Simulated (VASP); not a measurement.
Given:

```
Ag
1.0
    0.00000     1.99920     1.99920
    1.99920     0.00000     1.99920
    1.99920     1.99920     0.00000
Ag
1
Direct
  0.00000   0.00000   0.00000
```

The numbers are results of LDA (Ceperley-Alder, Perdew-Zunger), VASP's LDA PAW potentials (set 64) (plane waves; VASP 6.6.1), not measurements. Numerical set-up: 400 eV cut-off, 18×18×18 Γ-centred mesh, tetrahedra with Blöchl corrections, potentials Ag.

**Question.** The job: Ag (space group Fm-3m), 1 atom, LDA, static run, 400 eV, 18×18×18 Γ-centred mesh. Roughly how much core time does it take on a busy server core?

**Answer.** About 30 core-seconds (one run on a shared machine, a rough figure). It had 195 irreducible k-points, 9 bands, up to 303 plane waves and 11 electronic steps.

The structure comes from a computed database's Ag entry (Fm-3m); how it stands against other phases isn't given here. It was relaxed first, which changed the volume by -8 %.
